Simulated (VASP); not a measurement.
```xyz
2
Lattice="0.0000 2.1447 2.1447 2.1234 0.0212 2.1234 2.1234 2.1234 0.0212" Properties=species:S:1:pos:R:3 pbc="T T T"
Mg     0.0000     0.0000     0.0000
O      2.1234     2.1447     2.1447
```

These are PBE GGA, VASP's PBE PAW potentials (set 64) (plane waves; VASP 6.6.1) values and carry that method's errors. Numerical set-up: 600 eV cut-off, 10×10×10 Γ-centred mesh, Gaussian smearing of 0.050 eV, potentials Mg O.

Question: Give the stress tensor in GPa (positive for a compressed cell).

Answer: 
```
-0.28   0.00   0.00
 0.00  -0.19  -2.87
 0.00  -2.87  -0.19
```
The pressure is its mean diagonal, -0.22 GPa.

The compound is MgO in the rock salt structure. This cell was strained or had an atom moved on purpose.
